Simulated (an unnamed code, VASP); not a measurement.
# Cross-check of Cd2TeO (CuAu-ordered zincblende type (invented)) between VASP and the unnamed code, part 2 of 2

Aim: how closely do two programs agree when they are given the same cell, functional and k mesh? The cell is generated by rule, not measured, and may not be a known phase. The cell is taken from a series of runs on this material, whose earlier steps may have relaxed, scaled, displaced or heated it; both programs get it as it stands.

VASP 6.6.1 and the unnamed code.

So far: Starting point; the unnamed code: relaxation of cell and atoms, PBE, pair 1; VASP: relaxation of cell and atoms, PBE, pair 1; Differences.

### Step 5. VASP: relaxation of cell and atoms, PBE, pair 2

Level of this step: PBE; plane waves and PAW (O, Te, Cd); invented cell (VASP).

The relaxed volume is the usual yardstick between codes: in a stiff, nearly cubic crystal its relative difference is about their pressure difference at one cell divided by the bulk modulus.

The input, INCAR:

```
SYSTEM = Cd2TeO
PREC = Accurate
ENCUT = 600
EDIFF = 1E-07
NELM = 120
ISMEAR = 0
SIGMA = 0.1
LREAL = .FALSE.
ALGO = Normal
GGA = PE
NBANDS = 24
LORBIT = 11
LWAVE = .FALSE.
LCHARG = .FALSE.
ISIF = 3
IBRION = 2
NSW = 80
EDIFFG = -0.005
LASPH = .TRUE.
GGA_COMPAT = .FALSE.
NELMIN = 4
KPAR = 2
```

The input, POSCAR:

```
Cd2TeO
1.0
    4.1649880000      0.0000000000      0.0000000000
    0.0000000000      4.1649880000      0.0000000000
    0.0000000000      0.0000000000      5.7637840000
O Te Cd
1 1 2
Direct
    0.0000000000      0.0000000000      0.0000000000
    0.5000000000      0.5000000000      0.5000000000
    0.0000000000      0.5000000000      0.1705023991
    0.5000000000      0.0000000000      0.8294976009
```

The input, KPOINTS:

```
Automatic mesh
0
Gamma
10 10 8
0 0 0
```

Potentials, in the order of the species: O, Te and Cd (PBE family, release 64).

Started as:

```bash
> mpirun -np 2 vasp_std
```

Numbers of over 12 decimals in the logs are rounded to 6 here.

Output:

```text
[... set-up lines as in an earlier step ...]
 entering main loop
       N       E                     dE             d eps       ncg     rms          rms(c)
DAV:   1     0.253726410975E+03    0.25373E+03   -0.18710E+04  5040   0.154E+03
DAV:   2    -0.115012957227E+01   -0.25488E+03   -0.24494E+03  5808   0.349E+02
DAV:   3    -0.144604894551E+02   -0.13310E+02   -0.13204E+02  5984   0.803E+01
DAV:   4    -0.145771945766E+02   -0.11671E+00   -0.11664E+00  6368   0.711E+00
[...]
DAV:  14    -0.118375535209E+02   -0.10510E-06   -0.18903E-06  5856   0.860E-03    0.369E-03
DAV:  15    -0.118375533506E+02    0.17031E-06   -0.10937E-06  5952   0.686E-03    0.138E-03
DAV:  16    -0.118375533025E+02    0.48089E-07   -0.19678E-07  4208   0.288E-03
   1 F= -.11837553E+02 E0= -.11835355E+02  d E =-.118376E+02
[... from here on, the cycles between the ionic steps are left out ...]
   2 F= -.11838479E+02 E0= -.11836345E+02  d E =-.925719E-03
   3 F= -.11838700E+02 E0= -.11836633E+02  d E =-.114700E-02
   6 F= -.11839271E+02 E0= -.11837399E+02  d E =-.570720E-03
   7 F= -.11839283E+02 E0= -.11837381E+02  d E =-.582657E-03
   8 F= -.11839349E+02 E0= -.11837458E+02  d E =-.659577E-04
   9 F= -.11839486E+02 E0= -.11837626E+02  d E =-.203029E-03
  10 F= -.11839495E+02 E0= -.11837703E+02  d E =-.212417E-03
  11 F= -.11839534E+02 E0= -.11837708E+02  d E =-.251025E-03
  12 F= -.11839576E+02 E0= -.11837767E+02  d E =-.418582E-04
  13 F= -.11839596E+02 E0= -.11837811E+02  d E =-.621984E-04
  14 F= -.11839606E+02 E0= -.11837834E+02  d E =-.992597E-05
  15 F= -.11839624E+02 E0= -.11837892E+02  d E =-.278044E-04
[...]
reached required accuracy - stopping structural energy minimisation
```

Hardware: 2 MPI ranks of Intel Xeon Platinum 8259CL at 2.50GHz (Skylake/Cascade Lake), shared host.

Parts of OUTCAR (step 5):

```text
  Total       -0.0024216     -0.0024216     -0.0116115      0.0000000      0.0000000      0.0000000
  in kB       -0.0387287     -0.0387287     -0.1857030      0.0000000      0.0000000      0.0000000
  external PRESSURE =      -0.0877201 kB  Pullay stress =       0.0000000 kB

 POSITION                                       TOTAL-FORCE (eV/Angst)
 -----------------------------------------------------------------------------------
      0.00000      0.00000      0.00000        -0.000000     -0.000000      0.000000
      2.09805      2.09805      2.84482        -0.000000      0.000000      0.000000
     -0.00000      2.09805      0.97220        -0.000000     -0.000000      0.001625
      2.09805      0.00000      4.71745         0.000000     -0.000000     -0.001625
 -----------------------------------------------------------------------------------
    total drift:                                0.000000      0.000000      0.000000

  FREE ENERGIE OF THE ION-ELECTRON SYSTEM (eV)
  ---------------------------------------------------
  free  energy   TOTEN  =       -11.8396239865 eV

  energy  without entropy=      -11.8361608384  energy(sigma->0) =      -11.83789241

[... 1 part as in an earlier step ...]

[... 3 further parts left out ...]
[key lines of the parts left out:]
E-fermi :   2.1460
```

### Step 6. The unnamed code: relaxation of cell and atoms, PBE, pair 2

The same cell, functional, mesh and smearing now go to the unnamed code, which takes its cutoff from its data sets.

The cell is taken from a series of runs on this material, whose earlier steps may have relaxed, scaled, displaced or heated it; both programs get it as it stands.

The input, input.yaml:

```yaml
crystal:
  lattice:
    - [4.1649884857, 0.0, 0.0]
    - [0.0, 4.1649884857, 0.0]
    - [0.0, 0.0, 5.7637842329]
  atoms:
    - { symbol: O, position: [0.0, 0.0, 0.0] }
    - { symbol: Te, position: [0.5, 0.5, 0.5] }
    - { symbol: Cd, position: [0.0, 0.5, 0.170502437] }
    - { symbol: Cd, position: [0.5, 0.0, 0.829497563] }
kpoints:
  mp_grid: { grid: [10, 10, 8] }
hamiltonian:
  xc: pbe
scf:
  occupations: { method: gaussian, width: 0.1 }
output:
  forces: true
  stress: true
  eigenvalues: true
relax:
  adjacent_minimum: "off"
  f_tol: 0.005
  max_steps: 80
  cell: { stress_tol: 0.05 }
```

Started as:

```bash
> dft run input.yaml --threads 2 --pin off --max-ram 5120MiB --backend cpu --events-out ev --progress --plain --runs-dir out
```

Output:

```text
[...]
Crystal: 4 atoms, lattice volume = 99.985 Å³
Basis set: ecut = 420 eV, 1939 PW (Γ), exchange–correlation on 60×60×80 points (8 copies of the dense FFT grid, shifted against one another)
Bands: 38, of which v1, the nominal top of the filled ones, is band 31 counted from 1 (30 counted from 0)
Symmetry: 8 space group operations
[...]
k-points: 105 of 800 (time reversal used)
[...]
--- Relaxed structure (4 steps of the walk, 4 accepted, 1 SCFs on fresh bases) ---
[...]
cell:  # Å, volume = 99.6257 Å³
    - [4.187217, 0, 0]
    - [0, 4.187217, 0.0]
    - [0, 0.0, 5.682252]
  atoms:
    - { symbol: O, position: [0, 0, 0] }
    - { symbol: Te, position: [0.5, 0.5, 0.5] }
    - { symbol: Cd, position: [0, 0.5, 0.169780] }
    - { symbol: Cd, position: [0.5, 0, 0.830220] }
[key lines of the parts left out:]
SCF converged after 6 iterations
Free energy (F): -24056.067157 eV
Fermi energy:    8.469702 eV
P = ⅓ Tr σ = -0.0018 GPa (-0.018 kbar)
```

Elapsed: 85 s, on 2 threads of Intel Xeon Platinum 8259CL at 2.50GHz (Skylake/Cascade Lake), shared host; peak memory 0.65 GiB.

### Step 7. Side by side

What differs besides the data sets and the points named for the pairs above, as far as they apply: the data sets hold 62 valence electrons in the unnamed code (on its default PAW (the set named soft_2) files) and 36 in VASP. Total energies have different zeros and are not compared.

Both answers:

```tsv
quantity	unnamed code	VASP	difference
volume (Å³)	99.63	100.18	-0.55 %
edge a after relaxation, in the typed setting (Å)	4.187	4.196	-0.21 %
edge c after relaxation, in the typed setting (Å)	5.682	5.690	-0.13 %
```

### Step 8. Results

```json
{
 "difference in edge c after relaxation, in the typed setting (relaxation of cell and atoms, PBE, pair 1)": "2.1 %",
 "difference in volume (relaxation of cell and atoms, PBE, pair 2)": "-0.55 %"
}
```

The difference in edge c after relaxation, in the typed setting is 2.1 % (relaxation of cell and atoms, PBE, pair 1), beyond the 1.2 % picked in this series as the mark of a large difference, as far as the stopping tolerances let one tell. The data sets hold unlike numbers of valence electrons (62 in the unnamed code and 36 in VASP), so part of the differences may come from the potentials. How closely two codes agree says nothing of how well the functional describes the real material.

[Lines on the potential files, build, host, timing and source positions are cut from VASP's logs without a mark.]

[Logs are printed without paths, hosts, clocks, repeated set-up lines and the standing remarks that a program may print on its own settings, such as how far it seeks lower states.]

[Hosts, paths, dates, database ids (printed as entryN), source tags and the programs' standing remarks are cut or masked in the printed files.]

[VASP runs that did not converge can be left out without a line of their own.]
